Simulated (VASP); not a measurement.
All values below come from PBE GGA, VASP's PBE PAW potentials (set 64) (plane waves; VASP).

The input files of a VASP run:

KPOINTS:
```
Automatic mesh
0
Gamma
6 6 6
0 0 0
```

POSCAR:
```
HgSe
1
    0.0000000000     3.0287520000     3.0287520000
    3.0287520000     0.0000000000     3.0287520000
    3.0287520000     3.0287520000     0.0000000000
Hg Se
1 1
Direct
  0.0000000000   0.0000000000   0.0000000000
  0.2500000000   0.2500000000   0.2500000000
```

INCAR:
```
ALGO = Normal
EDIFF = 1E-8
ENCUT = 300
GGA = PE
IBRION = 8
ISIF = 2
ISMEAR = -1
LASPH = .TRUE.
LCHARG = .FALSE.
LEPSILON = .TRUE.
LMAXMIX = 6
LREAL = .FALSE.
LWAVE = .FALSE.
NELM = 100
NSW = 1
PREC = Accurate
SIGMA = 0.02
SYSTEM = HgSe
```

POTCAR, in this order: Hg Se (PBE.64 set). Program: vasp_std.

Unless said otherwise, spin-orbit coupling is left out, though it shifts the bands of the heavy elements here.

### Question
What does the run give for the energy per atom (σ→0), pressure, band gap (on the k-mesh)?

### Answer

```yaml
energy per atom (σ→0): -1.990 eV/atom
band gap (on the k-mesh): none (metal, semimetal or under 0.01 eV)
pressure: 5.43 GPa
```

The structure is a typed HgSe crystal (F-43m). The cell was not relaxed at this level. The run is one of a series of settings (EDIFF = 1E-8, IBRION = 8, LEPSILON = .TRUE., NSW = 1 against the base run), some of them coarse on purpose.
